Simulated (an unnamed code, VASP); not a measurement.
## RbW: VASP beside the unnamed code

```
W Rb
1.0
     0.00000    3.21839    3.21839
     3.21839    0.00000    3.21839
     3.21839    3.21839    0.00000
W Rb
1 1
Cartesian
  0.0000 0.0000 0.0000
  3.2184 3.2184 3.2184
```

The cell was built by a generator and needn't be a form met in nature.

Alike in both runs: task single point; functional PBEsol; k mesh 5 × 5 × 5; occupations fermi-dirac, width 0.0445 eV; no spin polarisation.

|  | VASP | unnamed code |
| --- | --- | --- |
| version | VASP 6.6.1 | unnamed code |
| potentials or method | VASP PAW PBE potentials, release 64 (W_sv, Rb_sv) | PAW plane waves |
| plane-wave cutoff (eV) | 520 | 420 |
| valence electrons in the cell | 23 | 23 |

|  | VASP | unnamed code | unnamed code less VASP |
| --- | --- | --- | --- |
| gap on the k mesh at the Fermi level (eV) | none | none | - |
| pressure (GPa) | -0.9 | -1.0 | -0.09 |

A gap of «none» marks a metal or a gap that the smearing closes. With one functional, cell and mesh, what is left measures potentials, basis and numerics.

Caveats: the PAW data sets were made with another functional, which shifts forces and pressure a little (VASP). Spin-orbit coupling is left out, which matters for the levels of W.
